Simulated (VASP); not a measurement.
These are PBE GGA, VASP's PBE PAW potentials (set 64) (plane waves; VASP 6.6.1) values and carry that method's errors.

The input files of a VASP run:

File POSCAR:
```
Cr
1.0
  2.8159650000   0.0000000000   0.0000000000
  0.0000000000   2.8441290000   0.0000000000
  0.0000000000   0.0000000000   2.8880030000
Cr
2
Direct
  0.0000000000   0.0000000000   0.0000000000
  0.5085770000   0.5000000000   0.5000000000
```

### KPOINTS
```
Automatic mesh
0
Gamma
12 12 11
0 0 0
```

**INCAR**
```
SYSTEM=Cr
PREC=Accurate; ENCUT=400; LREAL=F
LASPH=T
EDIFF=1E-6; NELM=100; ALGO=Normal
LMAXMIX=4
ISMEAR=-1; SIGMA=0.1
GGA=PE
MAGMOM=1.5 -1.5
ISPIN=2
ISIF=2
LWAVE=F; LCHARG=F; LORBIT=10
```

POTCAR, in this order: Cr_pv (PBE.64 set). Program: vasp_std.

Output of the run:

File OSZICAR:
```
       N       E                     dE             d eps       ncg     rms          rms(c)
DAV:   1     0.198304922320E+03    0.19830E+03   -0.12574E+04 19088   0.154E+03
DAV:   2    -0.149819991097E+02   -0.21329E+03   -0.21165E+03 19744   0.455E+02
DAV:   3    -0.219953353116E+02   -0.70133E+01   -0.69650E+01 24984   0.938E+01
DAV:   4    -0.220882640076E+02   -0.92929E-01   -0.92872E-01 22512   0.110E+01
DAV:   5    -0.220902947608E+02   -0.20308E-02   -0.20307E-02 26288   0.125E+00    0.189E+01
DAV:   6    -0.190437637540E+02    0.30465E+01   -0.18194E+01 20768   0.515E+01    0.490E+00
DAV:   7    -0.190645778512E+02   -0.20814E-01   -0.29440E-01 21336   0.734E+00    0.303E+00
DAV:   8    -0.190634787341E+02    0.10991E-02   -0.16707E-02 25904   0.168E+00    0.108E+00
DAV:   9    -0.190565365682E+02    0.69422E-02   -0.11378E-02 22528   0.121E+00    0.274E-01
DAV:  10    -0.190572146559E+02   -0.67809E-03   -0.18358E-03 24752   0.546E-01    0.101E-01
DAV:  11    -0.190573087094E+02   -0.94054E-04   -0.77827E-04 26704   0.169E-01    0.844E-02
DAV:  12    -0.190574214577E+02   -0.11275E-03   -0.19813E-03 23984   0.286E-01    0.494E-02
DAV:  13    -0.190574760213E+02   -0.54564E-04   -0.72949E-04 24064   0.184E-01    0.327E-02
DAV:  14    -0.190575011926E+02   -0.25171E-04   -0.22169E-04 23312   0.818E-02    0.223E-02
DAV:  15    -0.190575167362E+02   -0.15544E-04   -0.96757E-04 24288   0.191E-01    0.562E-03
DAV:  16    -0.190575196665E+02   -0.29303E-05   -0.17818E-05 21504   0.374E-02    0.266E-03
DAV:  17    -0.190575197604E+02   -0.93890E-07   -0.47899E-07 10048   0.618E-03
   1 F= -.19057520E+02 E0= -.19041695E+02  d E =-.316503E-01  mag=    -0.0000
```

File OUTCAR:
```
------------------------ aborting loop because EDIFF is reached ----------------------------------------
  FORCE on cell =-STRESS in cart. coord.  units (eV):
  Direction    XX          YY          ZZ          XY          YZ          ZX
  --------------------------------------------------------------------------------------
  Total        0.8225997      0.2652541     -0.5185762      0.0000000      0.0000000      0.0000000
  in kB       56.9803292     18.3737764    -35.9210457      0.0000000      0.0000000      0.0000000
  external PRESSURE =      13.1443533 kB  Pullay stress =       0.0000000 kB
  volume of cell :       23.13
      direct lattice vectors                 reciprocal lattice vectors
     2.815965000  0.000000000  0.000000000     0.355118050  0.000000000  0.000000000
     0.000000000  2.844129000  0.000000000     0.000000000  0.351601492  0.000000000
     0.000000000  0.000000000  2.888003000     0.000000000  0.000000000  0.346260028
 POSITION                                       TOTAL-FORCE (eV/Angst)
 -----------------------------------------------------------------------------------
      0.00000      0.00000      0.00000         0.144344      0.000000      0.000000
      1.43214      1.42206      1.44400        -0.144344      0.000000      0.000000
 -----------------------------------------------------------------------------------
    total drift:                                0.000022      0.000000      0.000014
  FREE ENERGIE OF THE ION-ELECTRON SYSTEM (eV)
  ---------------------------------------------------
  free  energy   TOTEN  =       -19.0575197604 eV

  energy  without entropy=      -19.0258694699  energy(sigma->0) =      -19.04169462

 total charge

# of ion       s       p       d       tot
------------------------------------------
    1        0.440   6.404   4.215  11.059
    2        0.440   6.404   4.215  11.059
--------------------------------------------------
tot          0.880  12.807   8.430  22.117

 magnetization (x)

# of ion       s       p       d       tot
------------------------------------------
    1        0.011   0.006   0.897   0.914
    2       -0.011  -0.006  -0.897  -0.914
--------------------------------------------------
tot          0.000   0.000  -0.000  -0.000
```
(Selected blocks of OUTCAR.)

The crystal is antiferromagnetic bcc Cr, distorted on purpose: the cell is strained to an orthorhombic one and the second atom is moved off the body centre along x, hence the forces and the uneven stress. The cell was not relaxed at this level. The run is one of a series of settings (ISMEAR = -1 against the base run), some of them coarse on purpose.
